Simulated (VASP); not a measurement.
# Cu2Te3 (Pn-3m) in VASP: further runs

One crystal, Cu2Te3, is run at these levels: PBE; tasks: single point.

Program: VASP 6.6.1. These are calculated values, not measurements. Logs are shortened: lines on timing, memory, paths and dates and some standing lists are left out, and cuts for length are marked.

## (1) Starting point

It takes space group Pn-3m (No. 224, cubic). The conventional cell has a = 6.477 Å, b = 6.477 Å, c = 6.477 Å, α = 90.00°, β = 90.00°, γ = 90.00°. Around Cu (site symmetry -3m) lie 6 Te at 2.80 Å. Te (site symmetry -42m) has 4 Cu at 2.80 Å as nearest neighbours.

The cell was built by a generator and needn't be a form met in nature.

## (2) Single point, PBE

The input, INCAR:

```
SYSTEM = Cu2Te3
PREC     = Accurate       ! precision mode
ENCUT    = 520            ! plane-wave cutoff, eV
EDIFF    = 1E-6           ! SCF threshold, eV
ISMEAR   = 0              ! smearing method
SIGMA    = 0.1            ! smearing width, eV
LREAL    = .False.        ! projectors in reciprocal space
LASPH    = .True.         ! aspherical terms in the spheres
NELM     = 100            ! most SCF steps
ALGO     = Fast           ! electronic algorithm
ISIF     = 2              ! what is computed and relaxed
LWAVE    = .False.        ! write WAVECAR
LCHARG   = .False.        ! write CHGCAR
GGA      = PE             ! functional
NBANDS   = 51             ! bands
```

The input, KPOINTS:

```
Automatic mesh
0
Gamma
  6 6 6
  0 0 0
```

The input, POSCAR:

```
Cu2Te3
1.0
    6.4769666511      0.0000000000      0.0000000000
    0.0000000000      6.4769666511      0.0000000000
    0.0000000000      0.0000000000      6.4769666511
Cu Te
4 6
Direct
    0.2500000000      0.2500000000      0.2500000000
    0.2500000000      0.7500000000      0.7500000000
    0.7500000000      0.7500000000      0.2500000000
    0.7500000000      0.2500000000      0.7500000000
    0.0000000000      0.5000000000      0.5000000000
    0.0000000000      0.5000000000      0.0000000000
    0.5000000000      0.0000000000      0.5000000000
    0.0000000000      0.0000000000      0.5000000000
    0.5000000000      0.0000000000      0.0000000000
    0.5000000000      0.5000000000      0.0000000000
```

Potentials or basis: VASP PAW PBE potentials, release 64 (Cu, Te).

The run is started by

```
$ cat potpaw_PBE.64/Cu/POTCAR potpaw_PBE.64/Te/POTCAR > POTCAR
$ mpirun -np 1 vasp_std > vasp.out
```

OUTCAR:

```text
SYSTEM = Cu2Te3
   PREC = Accurate
   ENCUT = 520
   EDIFF = 1E-6
   ISMEAR = 0
   LREAL = .False.
   LASPH = .True.
   NELM = 100
   ISIF = 2
   GGA = PE

 ion  position               nearest neighbor table
   1  0.250  0.250  0.250-   5 2.80   6 2.80   7 2.80   8 2.80   9 2.80  10 2.80
   2  0.250  0.750  0.750-   5 2.80   6 2.80   7 2.80   8 2.80   9 2.80  10 2.80
   3  0.750  0.750  0.250-   5 2.80   6 2.80   7 2.80   8 2.80   9 2.80  10 2.80
   4  0.750  0.250  0.750-   5 2.80   6 2.80   7 2.80   8 2.80   9 2.80  10 2.80
   5  0.000  0.500  0.500-   1 2.80   2 2.80   3 2.80   4 2.80   6 3.24   8 3.24   6 3.24   8 3.24

   6  0.000  0.500  0.000-   1 2.80   2 2.80   3 2.80   4 2.80   5 3.24  10 3.24   5 3.24  10 3.24

   7  0.500  0.000  0.500-   1 2.80   2 2.80   3 2.80   4 2.80   8 3.24   9 3.24   9 3.24   8 3.24

   8  0.000  0.000  0.500-   1 2.80   2 2.80   3 2.80   4 2.80   5 3.24   7 3.24   5 3.24   7 3.24

   9  0.500  0.000  0.000-   1 2.80   2 2.80   3 2.80   4 2.80   7 3.24  10 3.24   7 3.24  10 3.24

  10  0.500  0.500  0.000-   1 2.80   2 2.80   3 2.80   4 2.80   6 3.24   9 3.24   9 3.24   6 3.24

  LATTYP: Found a simple cubic cell.
 ALAT       =     6.4769666511

  Lattice vectors:

 A1 = (   6.4769666511,   0.0000000000,   0.0000000000)
 A2 = (   0.0000000000,   6.4769666511,   0.0000000000)
 A3 = (   0.0000000000,   0.0000000000,   6.4769666511)

Analysis of symmetry for initial positions (statically):
=====================================================================
 Subroutine PRICEL returns:
 Original cell was already a primitive cell.

 Routine SETGRP: Setting up the symmetry group for a
 simple cubic supercell.

 Subroutine GETGRP returns: Found 48 space group operations
 (whereof 24 operations were pure point group operations)
 out of a pool of 48 trial point group operations.

The static configuration has the point symmetry T_d .
 The point group associated with its full space group is O_h .

Analysis of symmetry for dynamics (positions and initial velocities):
=====================================================================
 Subroutine PRICEL returns:
 Original cell was already a primitive cell.

 Routine SETGRP: Setting up the symmetry group for a
 simple cubic supercell.

 Subroutine GETGRP returns: Found 48 space group operations
 (whereof 24 operations were pure point group operations)
 out of a pool of 48 trial point group operations.

The dynamic configuration has the point symmetry T_d .
 The point group associated with its full space group is O_h .

 Subroutine INISYM returns: Found 48 space group operations
 (whereof 24 operations are pure point group operations),
 and found     1 'primitive' translations

----------------------------------------------------------------------------------------

                                     Primitive cell

  volume of cell :     271.7159

  direct lattice vectors                    reciprocal lattice vectors
     6.476966651  0.000000000  0.000000000     0.154393261  0.000000000  0.000000000
     0.000000000  6.476966651  0.000000000     0.000000000  0.154393261  0.000000000
     0.000000000  0.000000000  6.476966651     0.000000000  0.000000000  0.154393261

  length of vectors
     6.476966651  6.476966651  6.476966651     0.154393261  0.154393261  0.154393261

  position of ions in fractional coordinates (direct lattice)
     0.250000000  0.250000000  0.250000000
     0.250000000  0.750000000  0.750000000
     0.750000000  0.750000000  0.250000000
     0.750000000  0.250000000  0.750000000
     0.000000000  0.500000000  0.500000000
     0.000000000  0.500000000  0.000000000
     0.500000000  0.000000000  0.500000000
     0.000000000  0.000000000  0.500000000
     0.500000000  0.000000000  0.000000000
     0.500000000  0.500000000  0.000000000

  ion indices of the primitive-cell ions
   primitive index   ion index
                 1           1
                 2           2
                 3           3
                 4           4
                 5           5
                 6           6
                 7           7
                 8           8
                 9           9
                10          10

----------------------------------------------------------------------------------------

 KPOINTS: Automatic mesh

Automatic generation of k-mesh.
 Grid dimensions read from file:
 generate k-points for:    6    6    6

 Generating k-lattice:

  Cartesian coordinates                     Fractional coordinates (reciprocal lattice)
     0.025732210  0.000000000  0.000000000     0.166666667  0.000000000  0.000000000
     0.000000000  0.025732210  0.000000000     0.000000000  0.166666667  0.000000000
     0.000000000  0.000000000  0.025732210     0.000000000  0.000000000  0.166666667

  Length of vectors
     0.025732210  0.025732210  0.025732210

  Shift w.r.t. Gamma in fractional coordinates (k-lattice)
     0.000000000  0.000000000  0.000000000

 Subroutine IBZKPT returns following result:
 ===========================================

 Found     20 irreducible k-points:

 Following reciprocal coordinates:
            Coordinates               Weight
  0.000000  0.000000  0.000000      1.000000
  0.166667  0.000000  0.000000      6.000000
  0.333333  0.000000  0.000000      6.000000
  0.500000  0.000000  0.000000      3.000000
  0.166667  0.166667  0.000000     12.000000
  0.333333  0.166667  0.000000     24.000000
[... 12 lines left out ...]
  0.500000  0.500000  0.333333      6.000000
  0.500000  0.500000  0.500000      1.000000
   k-points           NKPTS =     20   k-points in BZ     NKDIM =     20   number of bands    NBANDS=     51
   number of dos      NEDOS =    301   number of ions     NIONS =     10
   total plane-waves  NPLWV = 110592
   dimension x,y,z NGX =    48 NGY =   48 NGZ =   48
   dimension x,y,z NGXF=    96 NGYF=   96 NGZF=   96
   ions per type =               4   6
   NGX,Y,Z   is equivalent  to a cutoff of  12.32, 12.32, 12.32 a.u.
   NGXF,Y,Z  is equivalent  to a cutoff of  24.64, 24.64, 24.64 a.u.
 SYSTEM =  Cu2Te3
   PREC   = accura    normal or accurate (medium, high low for compatibility)
   ISTART =      0    job   : 0-new  1-cont  2-samecut
   ICHARG =      2    charge: 1-file 2-atom 10-const
   ISPIN  =      1    spin polarized calculation?
   LNONCOLLINEAR =      F non collinear calculations
   LSORBIT =      F    spin-orbit coupling
   LASPH  =      T    aspherical Exc in radial PAW
   ENCUT  =  520.0 eV  38.22 Ry    6.18 a.u.  12.04 12.04 12.04*2*pi/ulx,y,z
   NELM   =    100;   NELMIN=  2; NELMDL= -5     # of ELM steps
   EDIFF  = 0.1E-05   stopping-criterion for ELM
   LREAL  =      F    real-space projection
   EDIFFG = 0.1E-04   stopping-criterion for IOM
   NSW    =      0    number of steps for IOM
   IBRION =     -1    ionic relax: 0-MD 1-quasi-New 2-CG
   NFREE  =      0    steps in history (QN), initial steepest desc. (CG)
   ISIF   =      2    stress and relaxation
   ISYM   =      2    0-nonsym 1-usesym 2-fastsym
   POTIM  = 0.5000    time-step for ionic-motion
   TEBEG  =    0.0;   TEEND  =   0.0 temperature during run
   PSTRESS=    0.0 pullay stress
   NELECT =      80.0000    total number of electrons
   NUPDOWN=      -1.0000    fix difference up-down
   EMIN   =  10.00;   EMAX   =-10.00  energy-range for DOS
   EFERMI =   0.00;   METHOD = LEGACY
   ISMEAR =     0;   SIGMA  =   0.10  broadening in eV -4-tet -1-fermi 0-gaus
   EFERMI_NEDOS =   21; number of points for ismear=-14 and -15
   IALGO  =     68    algorithm
   IMIX   =      4    mixing-type and parameters
     AMIX     =   0.40;   BMIX     =  1.00
     AMIX_MAG =   1.60;   BMIX_MAG =  1.00
  volume/ion in A,a.u.               =      27.17       183.36
  Fermi-wavevector in a.u.,A,eV,Ry     =   1.089097  2.058095 16.138305  1.186132
  Thomas-Fermi vector in A             =   2.225293
   LORBIT       =      0    0 simple, 1 ext, 2 COOP (PROOUT), +10 PAW based schemes
   GGA     = PE    functional components
   LHFCALC =     F    Hartree Fock is set to
   AEXX    =    0.0000 exact exchange contribution
   IVDW    =     0    specifies the selected vdW correction
   LEPSILON=     F    determine dielectric tensor
   LRPA    =     F    only Hartree local field effects (RPA)
 non-spin polarized calculation
 RMM-DIIS sequential band-by-band and
 Gauss-broadening in eV      SIGMA  =   0.10
  energy-cutoff  :      520.00
  volume of cell :      271.72
 maximum number of plane-waves:      7400
   NGX = 25   NGY = 25   NGZ = 25

 number of electron      79.9999974 magnetization

 Free energy of the ion-electron system (eV)
  ---------------------------------------------------
  ext. energy  EPLUGINS =         0.00000000
  ---------------------------------------------------
  free energy    TOTEN  =       -32.27714624 eV

  energy without entropy =      -32.23390174  energy(sigma->0) =      -32.25552399

 E-fermi :   5.5052     XC(G=0):  -9.2924

 val. band max:        5.5040398858   @ k =   0.5000   0.3333   0.3333
 cond. band min:       5.5280443147   @ k =   0.3333   0.3333   0.3333
 fundamental gap:      0.0240044290
 Fermi energy:         5.5051549217

 k-point     1 :       0.0000    0.0000    0.0000
  band No.  band energies     occupation
      1      -7.7137      2.00000
      2      -6.5184      2.00000
      3      -6.5184      2.00000
      4      -4.8445      2.00000
      5      -4.8445      2.00000
      6      -4.0710      2.00000
[... 43 lines left out ...]
     50       9.1440      0.00000
     51       9.1440      0.00000

 k-point     2 :       0.1667    0.0000    0.0000
  band No.  band energies     occupation
      1      -7.6457      2.00000
      2      -6.6090      2.00000
      3      -6.4397      2.00000
      4      -5.0167      2.00000
      5      -4.8241      2.00000
      6      -4.2065      2.00000
[... 43 lines left out ...]
     50       8.9013      0.00000
     51       9.4740      0.00000

 k-point     3 :       0.3333    0.0000    0.0000
  band No.  band energies     occupation
      1      -7.4515      2.00000
      2      -6.8520      2.00000
      3      -6.2098      2.00000
      4      -5.4148      2.00000
      5      -4.7599      2.00000
      6      -4.4501      2.00000
[... 43 lines left out ...]
     50       8.8807      0.00000
     51      10.2107      0.00000
[... 811 lines left out ...]
 k-point    19 :       0.5000    0.5000    0.3333
  band No.  band energies     occupation
      1      -6.5219      2.00000
      2      -6.5219      2.00000
      3      -6.2087      2.00000
      4      -6.0741      2.00000
      5      -5.6694      2.00000
      6      -5.6694      2.00000
[... 43 lines left out ...]
     50       9.2451      0.00000
     51      11.0722      0.00000

 k-point    20 :       0.5000    0.5000    0.5000
  band No.  band energies     occupation
      1      -6.2162      2.00000
      2      -6.2162      2.00000
      3      -6.2162      2.00000
      4      -6.0604      2.00000
      5      -6.0604      2.00000
      6      -6.0604      2.00000
[... 43 lines left out ...]
     50       9.0962      0.00000
     51      10.8790      0.00000

------------------------ aborting loop because EDIFF is reached ----------------------------------------

  FORCE on cell =-STRESS in cart. coord.  units (eV):
  Direction    XX          YY          ZZ          XY          YZ          ZX
  --------------------------------------------------------------------------------------
  -------------------------------------------------------------------------------------
  Total       -0.3596122     -0.3596122     -0.3596122     -0.0000000      0.0000000     -0.0000000
  in kB       -2.1204599     -2.1204599     -2.1204599     -0.0000000      0.0000000     -0.0000000
  external PRESSURE =      -2.1204599 kB  Pullay stress =       0.0000000 kB

 VOLUME and BASIS-vectors are now :
 -----------------------------------------------------------------------------
  energy-cutoff  :      520.00
  volume of cell :      271.72
      direct lattice vectors                 reciprocal lattice vectors
     6.476966651  0.000000000  0.000000000     0.154393261  0.000000000  0.000000000
     0.000000000  6.476966651  0.000000000     0.000000000  0.154393261  0.000000000
     0.000000000  0.000000000  6.476966651     0.000000000  0.000000000  0.154393261

 POSITION                                       TOTAL-FORCE (eV/Angst)
 -----------------------------------------------------------------------------------
      1.61924      1.61924      1.61924         0.000000     -0.000000     -0.000000
      1.61924      4.85772      4.85772         0.000000      0.000000     -0.000000
      4.85772      4.85772      1.61924        -0.000000      0.000000      0.000000
      4.85772      1.61924      4.85772         0.000000     -0.000000     -0.000000
      0.00000      3.23848      3.23848        -0.000000      0.000000      0.000000
      0.00000      3.23848      0.00000        -0.000000     -0.000000      0.000000
      3.23848      0.00000      3.23848        -0.000000      0.000000      0.000000
      0.00000      0.00000      3.23848        -0.000000      0.000000      0.000000
      3.23848      0.00000      0.00000        -0.000000     -0.000000      0.000000
      3.23848      3.23848      0.00000        -0.000000     -0.000000      0.000000
 -----------------------------------------------------------------------------------
    total drift:                                0.000000      0.000000      0.000000

  FREE ENERGIE OF THE ION-ELECTRON SYSTEM (eV)
  ---------------------------------------------------
  free  energy   TOTEN  =       -32.2771462374 eV

  energy  without entropy=      -32.2339017376  energy(sigma->0) =      -32.25552399
```

It took 5.7 min on 1 thread of Intel Xeon Platinum 8259CL at 2.50GHz (Skylake/Cascade Lake), shared host; peak memory 0.46 GiB.

Results:

```yaml
Free_energy: -32.2771 eV
Pressure: -0.2 GPa
Band_gap_on_the_k_mesh: none (metal or under the smearing width)
```

Levels at points of the mesh, in eV from the Fermi level:
| k point | band 38 | band 39 | band 40 | band 41 | band 42 | band 43 |
| --- | --- | --- | --- | --- | --- | --- |
| (0.00, 0.00, 0.00) | -0.30 | 1.41 | 1.51 | 1.51 | 1.51 | 1.53 |
| (0.50, 0.00, 0.00) | -1.20 | -0.64 | -0.64 | 1.93 | 1.93 | 1.94 |
| (0.50, 0.50, 0.00) | -1.24 | -1.18 | -1.18 | 0.10 | 0.10 | 2.05 |
| (0.50, 0.50, 0.50) | -1.60 | -1.60 | -0.63 | -0.63 | -0.63 | -0.14 |

## (3) Single point, PBE

This run uses another cell than the first one, of 28.51 Å³/atom, 1.049 times its volume.

The input, INCAR:

```
SYSTEM = Cu2Te3
PREC = Accurate
ENCUT = 520
EDIFF = 1E-6
ISMEAR = 0
SIGMA = 0.1
LREAL = .FALSE.
LASPH = .TRUE.
NELM = 100
ALGO = Fast
ISIF = 2
LWAVE = .FALSE.
LCHARG = .TRUE.
GGA = PE
LELF = .TRUE.
LVHAR = .TRUE.
NBANDS = 51
```

The input, KPOINTS:

```
Automatic mesh
0
G
  4 4 4
  0 0 0
```

Changes to POSCAR since step 2:

```diff
@@ -2,5 +2,5 @@
 1.0
-    6.4769666511      0.0000000000      0.0000000000
-    0.0000000000      6.4769666511      0.0000000000
-    0.0000000000      0.0000000000      6.4769666511
+    6.5814747953      0.0000000000      0.0000000000
+    0.0000000000      6.5814747953      0.0000000000
+    0.0000000000      0.0000000000      6.5814747953
 Cu Te
```

Potentials or basis: VASP PAW PBE potentials, release 64 (Cu, Te).

The run is started by

```
$ cat potpaw_PBE.64/Cu/POTCAR potpaw_PBE.64/Te/POTCAR > POTCAR
$ mpirun -np 1 vasp_std > vasp.out
```

It took 7.3 min on 1 thread of AMD EPYC 7R43 (Zen 3), shared host; peak memory 0.37 GiB.

Results (log left out):

* Free energy: -32.1788 eV
* Pressure: -2.4 GPa
* Band gap on the k mesh: none (metal or under the smearing width)

Levels at points of the mesh, in eV from the Fermi level:
```csv
k point,band 38,band 39,band 40,band 41,band 42,band 43
"(0.00, 0.00, 0.00)",-0.52,1.09,1.17,1.17,1.17,1.37
"(0.50, 0.00, 0.00)",-1.33,-0.82,-0.82,1.54,1.54,1.72
"(0.50, 0.50, 0.00)",-1.43,-1.37,-1.37,-0.15,-0.15,1.64
"(0.50, 0.50, 0.50)",-1.79,-1.79,-0.83,-0.83,-0.83,-0.35
```
